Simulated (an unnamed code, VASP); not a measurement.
# GaSb in two plane-wave programs

One calculation is typed for both programs; each brings its own data sets. How far apart do they land? The cell is taken from a series of runs on this material, whose earlier steps may have relaxed, scaled, displaced or heated it; both programs get it as it stands.

Main program and level: unnamed code; plane waves, with VASP 6.6.1 beside it; HSE06.

### Step 1. Starting point

The structure is cubic, space group F-43m (No. 216). Conventional cell: a = 6.048 Å, b = 6.048 Å, c = 6.048 Å, α = 90.00°, β = 90.00°, γ = 90.00°. Nearest to Ga lie 4 Sb at 2.62 Å. Nearest to Sb lie 4 Ga at 2.62 Å. It derives from GaP. Farther neighbours are not listed.

Structure file:

```cif
data_structure
_symmetry_space_group_name_H-M 'P 1'
_symmetry_Int_Tables_number 1
_cell_length_a 8.5530
_cell_length_b 8.5530
_cell_length_c 8.5530
_cell_angle_alpha 60.000
_cell_angle_beta 60.000
_cell_angle_gamma 60.000
_cell_volume 442.43
loop_
_atom_site_label
_atom_site_type_symbol
_atom_site_fract_x
_atom_site_fract_y
_atom_site_fract_z
_atom_site_occupancy
Ga1 Ga 0.00000 0.00000 0.00000 1
Ga2 Ga 0.00000 0.50000 0.00000 1
Ga3 Ga 0.50000 0.50000 0.00000 1
Ga4 Ga 0.50000 0.00000 0.00000 1
Ga5 Ga 0.00000 0.50000 0.50000 1
Ga6 Ga 0.00000 0.00000 0.50000 1
Ga7 Ga 0.50000 0.00000 0.50000 1
Ga8 Ga 0.50000 0.50000 0.50000 1
Sb9 Sb 0.87500 0.37500 0.87500 1
Sb10 Sb 0.87500 0.87500 0.87500 1
Sb11 Sb 0.37500 0.87500 0.87500 1
Sb12 Sb 0.37500 0.37500 0.87500 1
Sb13 Sb 0.87500 0.87500 0.37500 1
Sb14 Sb 0.87500 0.37500 0.37500 1
Sb15 Sb 0.37500 0.37500 0.37500 1
Sb16 Sb 0.37500 0.87500 0.37500 1
```

### Step 2. VASP: single point, HSE06

A single point takes one fixed geometry, so differences don't come from the geometry; what else differs is listed under the comparison.

Lines of VASP's logs that name or quote its potential files are left out.

The run reads the wave functions of an earlier VASP run, which isn't shown here.

INCAR reads:

```
SYSTEM = GaSb
PREC = Accurate
ENCUT = 400
EDIFF = 1E-06
NELM = 100
ISMEAR = -1
SIGMA = 0.03
LREAL = .FALSE.
ALGO = Normal
LHFCALC = .TRUE.
AEXX = 0.25
GGA = PE
HFSCREEN = 0.208
LASPH = .TRUE.
NBANDS = 89
PRECFOCK = Fast
LORBIT = 11
LWAVE = .FALSE.
LCHARG = .FALSE.
ISIF = 2
```

POSCAR reads:

```
GaSb
1.0
    0.0000000000      6.0479195875     -6.0479195875
    6.0479195875      6.0479195875      0.0000000000
    6.0479195875      0.0000000000     -6.0479195875
Ga Sb
8 8
Direct
    0.0000000000      0.0000000000      0.0000000000
    0.0000000000      0.5000000000      0.0000000000
    0.5000000000      0.5000000000      0.0000000000
    0.5000000000      0.0000000000      0.0000000000
    0.0000000000      0.5000000000      0.5000000000
    0.0000000000      0.0000000000      0.5000000000
    0.5000000000      0.0000000000      0.5000000000
    0.5000000000      0.5000000000      0.5000000000
    0.8750000000      0.3750000000      0.8750000000
    0.8750000000      0.8750000000      0.8750000000
    0.3750000000      0.8750000000      0.8750000000
    0.3750000000      0.3750000000      0.8750000000
    0.8750000000      0.8750000000      0.3750000000
    0.8750000000      0.3750000000      0.3750000000
    0.3750000000      0.3750000000      0.3750000000
    0.3750000000      0.8750000000      0.3750000000
```

KPOINTS reads:

```
Automatic mesh
0
Gamma
2 2 2
0 0 0
```

The projector-augmented-wave data sets are Ga_d and Sb (PBE family, release 64).

Run with:

```sh
$ export OMP_NUM_THREADS=3
$ mpirun -np 1 vasp_std
```

Numbers of over 12 decimals in the logs are rounded to 6 here.

Output:

```text
[banner, memory and clock lines left out]
running    1 mpi-ranks, on    1 nodes
 distrk:  each k-point on    1 cores,    1 groups
 distr:  one band on    1 cores,    1 groups
 Offloading initialized ...    1 GPUs detected
 POSCAR found type information on POSCAR GaSb
 POSCAR found :  2 types and      16 ions
 LDA part: xc-table for (Slater+PW92), standard interpolation
 found WAVECAR, reading the header
 POSCAR, INCAR and KPOINTS ok, starting setup
 FFT: planning ... GRIDC
 FFT: planning ... GRID_SOFT
 FFT: planning ... GRID
 reading WAVECAR
 the WAVECAR file was read successfully
 initial charge from wavefunction
 entering main loop
       N       E                     dE             d eps       ncg     rms          rms(c)
DAV:   1    -0.700646424947E+02   -0.70065E+02   -0.19473E+01   763   0.216E+01    0.534E+01
DAV:   2    -0.701274195421E+02   -0.62777E-01   -0.78843E-01   625   0.512E+00    0.339E+01
DAV:   3    -0.701162887875E+02    0.11131E-01   -0.10922E-01   770   0.178E+00    0.215E+01
DAV:   4    -0.701112429855E+02    0.50458E-02   -0.92265E-03   666   0.462E-01    0.131E+01
DAV:   5    -0.701093862728E+02    0.18567E-02   -0.14708E-03   602   0.147E-01    0.792E+00
DAV:   6    -0.701088772840E+02    0.50899E-03   -0.44524E-04   609   0.792E-02    0.476E+00
DAV:   7    -0.701087317555E+02    0.14553E-03   -0.98687E-05   602   0.478E-02    0.284E+00
DAV:   8    -0.701086979776E+02    0.33778E-04   -0.29715E-05   616   0.327E-02    0.169E+00
DAV:   9    -0.701086980223E+02   -0.44757E-07   -0.12705E-05   608   0.227E-02    0.100E+00
DAV:  10    -0.701087075323E+02   -0.95100E-05   -0.44179E-06   464   0.152E-02    0.593E-01
DAV:  11    -0.701087152425E+02   -0.77102E-05   -0.16887E-06   378   0.936E-03    0.350E-01
DAV:  12    -0.701087212383E+02   -0.59959E-05   -0.96928E-07   319   0.860E-03    0.208E-01
DAV:  13    -0.701087253256E+02   -0.40872E-05   -0.65896E-07   302   0.709E-03    0.122E-01
DAV:  14    -0.701087275880E+02   -0.22624E-05   -0.48996E-07   294   0.544E-03    0.716E-02
DAV:  15    -0.701087289289E+02   -0.13409E-05   -0.28600E-07   294   0.472E-03    0.415E-02
DAV:  16    -0.701087295600E+02   -0.63103E-06   -0.17328E-07   294   0.353E-03
   1 F= -.70108730E+02 E0= -.70108730E+02  d E =-.280292E-08
```

From OUTCAR (step 2):

```text
ion  position               nearest neighbor table
   1  0.000  0.000  0.000-   9 2.62  11 2.62  13 2.62  10 2.62
   2  0.000  0.500  0.000-  10 2.62  12 2.62  14 2.62   9 2.62
   3  0.500  0.500  0.000-   9 2.62  11 2.62  15 2.62  12 2.62
   4  0.500  0.000  0.000-  10 2.62  12 2.62  16 2.62  11 2.62
   5  0.000  0.500  0.500-   9 2.62  13 2.62  15 2.62  14 2.62
   6  0.000  0.000  0.500-  10 2.62  14 2.62  16 2.62  13 2.62
   7  0.500  0.000  0.500-  11 2.62  13 2.62  15 2.62  16 2.62
   8  0.500  0.500  0.500-  12 2.62  14 2.62  16 2.62  15 2.62
   9  0.875  0.375  0.875-   1 2.62   3 2.62   5 2.62   2 2.62
  10  0.875  0.875  0.875-   2 2.62   4 2.62   6 2.62   1 2.62
  11  0.375  0.875  0.875-   1 2.62   3 2.62   7 2.62   4 2.62
  12  0.375  0.375  0.875-   2 2.62   4 2.62   8 2.62   3 2.62
  13  0.875  0.875  0.375-   1 2.62   5 2.62   7 2.62   6 2.62
  14  0.875  0.375  0.375-   2 2.62   6 2.62   8 2.62   5 2.62
  15  0.375  0.375  0.375-   3 2.62   5 2.62   7 2.62   8 2.62
  16  0.375  0.875  0.375-   4 2.62   6 2.62   8 2.62   7 2.62

  LATTYP: Found a face centered cubic cell.
 ALAT       =    12.0958391750

 Subroutine GETGRP returns: Found 24 space group operations
 (whereof 24 operations were pure point group operations)

The static configuration has the point symmetry T_d .

 Found      3 irreducible k-points:

   k-points           NKPTS =      3   k-points in BZ     NKDIM =      8   number of bands    NBANDS=     89

   dimension x,y,z NGX =    56 NGY =   56 NGZ =   56
   dimension x,y,z NGXF=   112 NGYF=  112 NGZF=  112

   ENCUT  =  400.0 eV  29.40 Ry    5.42 a.u.  13.95 13.95 13.95*2*pi/ulx,y,z

   NELECT =     144.0000    total number of electrons

 k-points in reciprocal lattice and weights: Automatic mesh
   0.00000000  0.00000000  0.00000000       0.125
   0.50000000  0.00000000  0.00000000       0.500
   0.50000000  0.50000000  0.00000000       0.375

  exchange ACFDT corr.  =         0.00000000  see jH, gK, PRB 81, 115126

 average (electrostatic) potential at core
       1 -58.4544       2 -58.4544       3 -58.4544       4 -58.4544       5 -58.4544
       6 -58.4544       7 -58.4544       8 -58.4544       9 -83.3772      10 -83.3772
      11 -83.3772      12 -83.3772      13 -83.3772      14 -83.3772      15 -83.3772
      16 -83.3772

 E-fermi :   5.4223

 k-point     1 :       0.0000    0.0000    0.0000
  band No.  band energies     occupation
    ...
     68       3.5360      2.00000
     69       3.5360      2.00000
     70       4.8340      2.00000
     71       4.8340      2.00000
     72       4.8340      2.00000
     73       6.0227      0.00000
     74       6.0284      0.00000
     75       6.0284      0.00000
     76       6.0284      0.00000
     77       6.0284      0.00000
    ...

 k-point     2 :       0.5000    0.0000    0.0000
  band No.  band energies     occupation
    ...
     68       2.5913      2.00000
     69       4.0552      2.00000
     70       4.0552      2.00000
     71       4.0552      2.00000
     72       4.0552      2.00000
     73       6.4782      0.00000
     74       6.4782      0.00000
     75       7.0796      0.00000
     76       7.0796      0.00000
     77       7.0796      0.00000
    ...

 k-point     3 :       0.5000    0.5000    0.0000
  band No.  band energies     occupation
    ...
     68       2.9688      2.00000
     69       3.4620      2.00000
     70       3.4620      2.00000
     71       3.4620      2.00000
     72       3.4620      2.00000
     73       6.6910      0.00000
     74       6.6910      0.00000
     75       7.6351      0.00000
     76       7.6351      0.00000
     77       7.6351      0.00000
    ...

  Total        6.1535632      6.1535632      6.1535632     -0.0000000     -0.0000000      0.0000000
  in kB       22.2837989     22.2837989     22.2837989     -0.0000000     -0.0000000      0.0000000
  external PRESSURE =      22.2837989 kB  Pullay stress =       0.0000000 kB

  energy-cutoff  :      400.00
  volume of cell :      442.43
      direct lattice vectors                 reciprocal lattice vectors
     0.000000000  6.047919588 -6.047919588    -0.082673057  0.082673057 -0.082673057
     6.047919588  6.047919588  0.000000000     0.082673057  0.082673057  0.082673057
     6.047919588  0.000000000 -6.047919588     0.082673057 -0.082673057 -0.082673057

 POSITION                                       TOTAL-FORCE (eV/Angst)
 -----------------------------------------------------------------------------------
      0.00000      0.00000      0.00000        -0.000000     -0.000000     -0.000000
      3.02396      3.02396      0.00000         0.000000     -0.000000     -0.000000
      3.02396      6.04792     -3.02396        -0.000000     -0.000000     -0.000000
      0.00000      3.02396     -3.02396         0.000000     -0.000000     -0.000000
      6.04792      3.02396     -3.02396         0.000000     -0.000000      0.000000
      3.02396      0.00000     -3.02396        -0.000000     -0.000000     -0.000000
      3.02396      3.02396     -6.04792        -0.000000     -0.000000      0.000000
      6.04792      6.04792     -6.04792        -0.000000     -0.000000      0.000000
      7.55990      7.55990    -10.58386         0.000000      0.000000      0.000000
     10.58386     10.58386    -10.58386         0.000000      0.000000      0.000000
     10.58386      7.55990     -7.55990         0.000000      0.000000      0.000000
      7.55990      4.53594     -7.55990         0.000000      0.000000      0.000000
      7.55990     10.58386     -7.55990         0.000000      0.000000      0.000000
      4.53594      7.55990     -7.55990         0.000000      0.000000     -0.000000
      4.53594      4.53594     -4.53594         0.000000      0.000000      0.000000
      7.55990      7.55990     -4.53594         0.000000      0.000000      0.000000
 -----------------------------------------------------------------------------------
    total drift:                               -0.000273     -0.000204      0.000189

  FREE ENERGIE OF THE ION-ELECTRON SYSTEM (eV)
  ---------------------------------------------------
  free  energy   TOTEN  =       -70.1087295600 eV

  energy  without entropy=      -70.1087295572  energy(sigma->0) =      -70.10872956

 total charge
# of ion       s       p       d       tot
------------------------------------------
    1        0.845   0.810   9.983  11.638
    2        0.845   0.810   9.983  11.638
    3        0.845   0.810   9.983  11.638
    4        0.845   0.810   9.983  11.638
    5        0.845   0.810   9.983  11.638
    6        0.845   0.810   9.983  11.638
    7        0.845   0.810   9.983  11.638
    8        0.845   0.810   9.983  11.638
    9        1.122   1.609   0.031   2.761
   10        1.122   1.609   0.031   2.761
   11        1.122   1.609   0.031   2.761
   12        1.122   1.609   0.031   2.761
   13        1.122   1.609   0.031   2.761
   14        1.122   1.609   0.031   2.761
   15        1.122   1.609   0.031   2.761
   16        1.122   1.609   0.031   2.761
--------------------------------------------------
tot         15.731  19.347  80.114 115.192
```

The run ends at a pressure of 2.23 GPa.

[end of part 1 of 2]

[Lines on the potential files, build, host, timing and source positions are cut from VASP's logs without a mark.]

[Logs are printed without paths, hosts, clocks, repeated set-up lines and the standing remarks that a program may print on its own settings, such as how far it seeks lower states.]

[Hosts, paths, dates, database ids (printed as entryN), source tags and the programs' standing remarks are cut or masked in the printed files.]

[VASP runs that did not converge can be left out without a line of their own.]
